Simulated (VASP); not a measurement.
## Co: surface energy and work function by face

Aim: compare the low-index faces of Co at one level of theory.

Program: VASP 6.6.1. Level of theory: PBE, spin-polarised from a ferromagnetic start; plane waves and PAW (Co). Results are calculated unless marked as measured.

**1. The starting structure**

It takes space group P6_3/mmc (No. 194, hexagonal). The conventional cell has a = 2.510 Å, b = 2.510 Å, c = 4.071 Å, α = 90.00°, β = 90.00°, γ = 120.00°. Nearest to Co lie 12 Co at 2.50 to 2.51 Å.

Structure file:

```cif
data_structure
_symmetry_space_group_name_H-M 'P6_3/mmc'
_symmetry_Int_Tables_number 194
_cell_length_a 2.5100
_cell_length_b 2.5100
_cell_length_c 4.0712
_cell_angle_alpha 90.000
_cell_angle_beta 90.000
_cell_angle_gamma 120.000
_cell_volume 22.21
loop_
_atom_site_label
_atom_site_type_symbol
_atom_site_symmetry_multiplicity
_atom_site_Wyckoff_symbol
_atom_site_fract_x
_atom_site_fract_y
_atom_site_fract_z
_atom_site_occupancy
Co1 Co 2 d 0.33333 0.66667 0.75000 1
```

**2. The bulk reference, job relaxation, k-mesh 18×18×10**

The bulk crystal is relaxed first, so that the slabs are cut at this functional's lattice.

INCAR

```
SYSTEM = Co
PREC = Accurate
ENCUT = 420
EDIFF = 1E-06
NELM = 120
ISMEAR = 1
SIGMA = 0.15
LREAL = .FALSE.
ALGO = Normal
GGA = PE
NBANDS = 19
ISPIN = 2
MAGMOM = 2 2
LASPH = .TRUE.
LMAXMIX = 4
LORBIT = 11
LWAVE = .FALSE.
LCHARG = .FALSE.
KPAR = 4
IBRION = 2
NSW = 30
ISIF = 3
EDIFFG = -0.01
POTIM = 0.4
```

POSCAR

```
Co
1.0
    2.5100000000      0.0000000000      0.0000000000
   -1.2550000000      2.1737237635      0.0000000000
    0.0000000000      0.0000000000      4.0712200000
Co
2
Direct
    0.0000000000      0.0000000000      0.0000000000
    0.3333333333      0.6666666667      0.5000000000
```

KPOINTS

```
Automatic mesh
0
Gamma
18 18 10
0 0 0
```

Potentials, in the order of the species: Co (PBE family, release 64).

Command:

```bash
> mpirun -np 4 vasp_std
```

The runs that follow: the bulk reference, job self-consistent run, k-mesh 21×21×12; surface relaxation, 8 atoms, face Co(0001); potential and states of the slab, 8 atoms, face Co(0001); relaxing the slab, 12 atoms, face Co(10-10); vacuum level and density of states, 12 atoms, face Co(10-10); the faces side by side.

What does the calculation give for the Co(0001) and Co(10-10)?

The cheapest face is Co(0001) at 2.09 J/m², against 2.27 for Co(10-10). The work functions are 4.92 eV for Co(0001) and 4.71 eV for Co(10-10). The densest face has the highest work function, as the smoothing of the electron density over an open face lowers the surface dipole. The densest face is also the cheapest, since it cuts the fewest bonds an area. The top spacing changes by -2.9 % on Co(0001) and -12.4 % on Co(10-10). The top atom holds 1.73 μB on Co(0001) and 1.80 μB on Co(10-10). Of the two ends of the prism face, the one with the short outer spacing was run. One thickness was run for each face, and bulk and slab meshes don't match, which leaves some hundredths of a J/m².

| Quantity | Value |
| --- | --- |
| Co(0001) | 2.09 J/m², 4.92 eV |
| Co(10-10) | 2.27 J/m², 4.71 eV |

The cells are 1 × 1 and can't reconstruct.

Measured cost of this study's runs, whether or not they are used above (VASP, PBE, spin-polarised, Co), all on 4 MPI ranks of AMD EPYC 7R13 (Zen 3), shared host:

| run | atoms | k-mesh | cutoff | wall time |
| --- | --- | --- | --- | --- |
| cell relaxation | 2 | 18×18×10 | 420 eV | 2.1 min |
| SCF | 2 | 21×21×12 | 320 eV | 24 s |
| relaxation of atoms | 8 | 15×15×1 | 320 eV | 2.5 min |
| SCF | 8 | 15×15×1 | 320 eV | 97 s |
| relaxation of atoms | 12 | 12×8×1 | 320 eV | 9.1 min |
| SCF | 12 | 12×8×1 | 320 eV | 4.7 min |

[Lines on the potential files, build, host, timing and source positions are cut from VASP's logs without a mark.]

[Logs are printed without paths, hosts, clocks, repeated set-up lines and the standing remarks that a program may print on its own settings, such as how far it seeks lower states.]

[Hosts, paths, dates, database ids (printed as entryN), source tags and the programs' standing remarks are cut or masked in the printed files.]

[Runs that stopped without an error message from VASP are left out.]

[In band tables of VASP the shares of atoms and orbitals are scaled to a sum of 1 inside the atoms' spheres.]
